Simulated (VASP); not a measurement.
# Ti₅S₁₂: nudged elastic band

Ti₅S₁₂, defect, 17 atoms in the cell. PBE, nudged elastic band; PAW potentials Ti_sv, S (PBE set).

Path: a Ti atom hops into a neighbouring Ti vacancy; Moving images: 3; Charge of the cell: -4.

## Input

INCAR.step1:
```
SYSTEM = Ti5S12
PREC = Normal ; ENCUT = 300
EDIFF = 1E-6 ; ISMEAR = 0
SIGMA = 0.05 ; LREAL = .False.
LASPH = .True. ; NELM = 100
ALGO = Normal ; LWAVE = .False.
LCHARG = .False. ; ISYM = 0
NELECT = 136.0 ; IBRION = 2
NSW = 100 ; ISIF = 2
EDIFFG = -0.02 ; POTIM = 0.5
KPAR = 6
```

INCAR.step3, as INCAR.step1 but for:
```
- IBRION = 2
- ISIF = 2
- EDIFFG = -0.02
- POTIM = 0.5
- KPAR = 6
+ IBRION = 1
+ POTIM = 0.3
+ EDIFFG = -0.05
+ SPRING = -5
+ IMAGES = 3
+ KPAR = 2
```

KPOINTS:
```
k-points
0
Gamma
  3 2 3
```

00/POSCAR:
```
Ti5S12
1.0
    6.8240000000      0.0000000000      0.0000000000
   -5.1180000000      8.8646360331      0.0000000000
    0.0000000000      0.0000000000      5.6950000000
Ti S
5 12
Direct
    0.9990179915      0.3203251296      0.9913151372
    0.0009812992      0.6796746292      0.0086848374
    0.4999998689      0.9999999608      0.0000002015
    0.4836678274      0.3199994408      0.9871723055
    0.5163320382      0.6800007835      0.0128276218
    0.3404096173      0.1128444729      0.7544251341
    0.3322435243      0.4430416470      0.7528063776
    0.3336002144      0.7784687895      0.7530742070
    0.8296640849      0.1097494406      0.7588429623
    0.8384617012      0.4466455498      0.7622745774
    0.8192655040      0.7642390948      0.7523368900
    0.1807346981      0.2357608922      0.2476631909
    0.1615385790      0.5533544954      0.2377253750
    0.1703358765      0.8902505697      0.2411569823
    0.6664000253      0.2215312321      0.2469257467
    0.6677566839      0.5569583871      0.2471936227
    0.6595904660      0.8871554851      0.2455748304
```

01/POSCAR:
```
Ti5S12
1.0
    6.8240000000      0.0000000000      0.0000000000
   -5.1180000000      8.8646360331      0.0000000000
    0.0000000000      0.0000000000      5.6950000000
Ti S
5 12
Direct
    1.0000989473      0.2526467223      0.9956876038
    0.0001959850      0.6771466503      0.0037440862
    0.4991476194      1.0069928406      0.0037589745
    0.4939885211      0.3304578532      0.9906900651
    0.5061077796      0.6771129832      0.0057324104
    0.3399636287      0.1181253132      0.7540041411
    0.3424694193      0.4536708012      0.7474177116
    0.3329036883      0.7834584156      0.7531018306
    0.8041110780      0.0969724548      0.7227619023
    0.8360178070      0.4516463974      0.7600888082
    0.8251168945      0.7745701696      0.7551957600
    0.2005082464      0.2386460281      0.2794989269
    0.1667988912      0.5634911107      0.2419938243
    0.1667554523      0.8942139160      0.2403012475
    0.6578373016      0.2259702248      0.2527515911
    0.6678429573      0.5625222382      0.2472561392
    0.6601357831      0.8923558809      0.2460149773
```

02/POSCAR:
```
Ti5S12
1.0
    6.8240000000      0.0000000000      0.0000000000
   -5.1180000000      8.8646360331      0.0000000000
    0.0000000000      0.0000000000      5.6950000000
Ti S
5 12
Direct
    1.0010325546      0.1768502148      0.9997283280
    0.0008128422      0.6772386249     -0.0000017273
    0.4991390812      1.0135745098      0.0064267524
    0.5012266896      0.3394750965      0.9935756942
    0.4976355870      0.6751827373      0.0000087108
    0.3410338228      0.1217367511      0.7515448171
    0.3413882145      0.4580455182      0.7516747612
    0.3320928894      0.7864141082      0.7528619019
    0.7875544565      0.1008173434      0.7022947915
    0.8354974664      0.4553392679      0.7599782508
    0.8287791467      0.7821356986      0.7567012310
    0.2126072194      0.2521461768      0.2981129287
    0.1705152495      0.5706829692      0.2436423636
    0.1647173566      0.8977666432      0.2401665166
    0.6591332417      0.2312046661      0.2483690413
    0.6682353091      0.5666196062      0.2469671382
    0.6585988730      0.8947700678      0.2479484999
```

03/POSCAR:
```
Ti5S12
1.0
    6.8240000000      0.0000000000      0.0000000000
   -5.1180000000      8.8646360331      0.0000000000
    0.0000000000      0.0000000000      5.6950000000
Ti S
5 12
Direct
    1.0000272173      0.1003403480      1.0042727698
   -0.0001071291      0.6758956376     -0.0037395421
    0.5060480581      1.0224919696      0.0092948931
    0.5008830130      0.3459577759      0.9962354046
    0.4935933270      0.6756656363     -0.0057115180
    0.3421874788      0.1269744321      0.7472297201
    0.3398572283      0.4605715733      0.7539545536
    0.3321690908      0.7904209899      0.7527414810
    0.7995121900      0.1142956400      0.7205217857
    0.8332548917      0.4587492802      0.7597077216
    0.8331494493      0.7894347584      0.7580382994
    0.1959103134      0.2559652921      0.2772723481
    0.1748284016      0.5783536717      0.2448404386
    0.1639993928      0.9013144144      0.2399221022
    0.6600481362      0.2348172001      0.2459881565
    0.6671028340      0.5694851319      0.2468936171
    0.6575361071      0.8992662486      0.2525377687
```

04/POSCAR:
```
Ti5S12
1.0
    6.8240000000      0.0000000000      0.0000000000
   -5.1180000000      8.8646360331      0.0000000000
    0.0000000000      0.0000000000      5.6950000000
Ti S
5 12
Direct
    1.0009894165      0.0326072255      1.0086805395
   -0.0009876309      0.6732756956     -0.0086803646
    0.5163522290      1.0329487369      0.0128051431
    0.5000004576      0.3529411031      0.9999998085
    0.4836489535      0.6729328869     -0.0128052568
    0.3336063724      0.1314140427      0.7530649625
    0.3404084514      0.4657850467      0.7544260359
    0.3322447062      0.7959773103      0.7528189863
    0.8192815666      0.1171881553      0.7523240974
    0.8296590287      0.4627020799      0.7588395410
    0.8384535889      0.7995820895      0.7622767153
    0.1703408896      0.2431801707      0.2411605245
    0.1807177880      0.5886942049      0.2476758439
    0.1615454618      0.9063001891      0.2377234957
    0.6595912594      0.2400974556      0.2455739399
    0.6663928519      0.5744683962      0.2469349499
    0.6677546094      0.9099052111      0.2471810379
```

POSCAR.step1:
```
Ti5S12
1.0
    6.8240000000      0.0000000000      0.0000000000
   -5.1180000000      8.8646360331      0.0000000000
    0.0000000000      0.0000000000      5.6950000000
Ti S
5 12
Direct
    0.0000000000      0.3333333333      0.0000000000
    0.0000000000      0.6666666667      0.0000000000
    0.5000000000      0.0000000000      0.0000000000
    0.5000000000      0.3333333333      0.0000000000
    0.5000000000      0.6666666667      0.0000000000
    0.3333333334      0.1111111111      0.7500000000
    0.3333333334      0.4444444444      0.7500000000
    0.3333333334      0.7777777778      0.7500000000
    0.8333333333      0.1111111111      0.7500000000
    0.8333333333      0.4444444444      0.7500000000
    0.8333333334      0.7777777778      0.7500000000
    0.1666666666      0.2222222222      0.2500000000
    0.1666666666      0.5555555556      0.2500000000
    0.1666666667      0.8888888889      0.2500000000
    0.6666666667      0.2222222222      0.2500000000
    0.6666666666      0.5555555556      0.2500000000
    0.6666666667      0.8888888889      0.2500000000
```

POSCAR.step2:
```
Ti5S12
1.0
    6.8240000000      0.0000000000      0.0000000000
   -5.1180000000      8.8646360331      0.0000000000
    0.0000000000      0.0000000000      5.6950000000
Ti S
5 12
Direct
    0.0000000000      0.0000000000      0.0000000000
    0.0000000000      0.6666666667      0.0000000000
    0.5000000000      0.0000000000      0.0000000000
    0.5000000000      0.3333333333      0.0000000000
    0.5000000000      0.6666666667      0.0000000000
    0.3333333334      0.1111111111      0.7500000000
    0.3333333334      0.4444444444      0.7500000000
    0.3333333334      0.7777777778      0.7500000000
    0.8333333333      0.1111111111      0.7500000000
    0.8333333333      0.4444444444      0.7500000000
    0.8333333334      0.7777777778      0.7500000000
    0.1666666666      0.2222222222      0.2500000000
    0.1666666666      0.5555555556      0.2500000000
    0.1666666667      0.8888888889      0.2500000000
    0.6666666667      0.2222222222      0.2500000000
    0.6666666666      0.5555555556      0.2500000000
    0.6666666667      0.8888888889      0.2500000000
```

Commands (each step's output is kept before the next begins):
```
cat potpaw_PBE.64/Ti_sv/POTCAR potpaw_PBE.64/S/POTCAR > POTCAR
cp INCAR.step1 INCAR
cp POSCAR.step1 POSCAR
mpirun -np 6 vasp_std > vasp.out
cp POSCAR.step2 POSCAR
mpirun -np 6 vasp_std > vasp.out
# 00 and 04 hold the relaxed ends, the second shifted as a whole so that the mean position stays; the images between are interpolated (pair-distance (IDPP))
cp INCAR.step3 INCAR
mpirun -np 6 vasp_std > vasp.out
```

## Result

- Barrier (eV): 1.701
- Barrier of the reverse step (eV): 1.701
- Energy of the second end over the first (eV): 0.000
- Top of the path (share of its length): 0.54
- Length of the path (Å): 4.47
- Steps of the band: 33
- Ionic steps, all stages: 65
- Electronic steps, all stages: 1229

Energy along the relaxed band:

| Image | Distance along the path (Å) | Energy above the first end (eV) | Slope along the path (eV/Å) | Largest force across the path (eV/Å) |
|---|---|---|---|---|
| 0 | 0.000 | 0.000 | relaxed end |  |
| 1 | 1.132 | 1.056 | 1.436 | 0.039 |
| 2 | 2.256 | 1.701 | -0.001 | 0.031 |
| 3 | 3.367 | 1.164 | -1.561 | 0.042 |
| 4 | 4.470 | 0.000 | relaxed end |  |

The cell is TiS2 (18 atoms) with one Ti atom missing.

The two ends have the same energy within 0.01 eV.

Limits: the cell holds 17 atoms, so the vacancy or interstitial meets its own images and the barrier isn't that of a lone defect; the cell is charged against a uniform background; the barrier compares two equally charged cells.

VASP 6.6.1 took 1723 s on 6 cores (Intel Xeon Platinum 8488C (Sapphire Rapids)), a shared host.
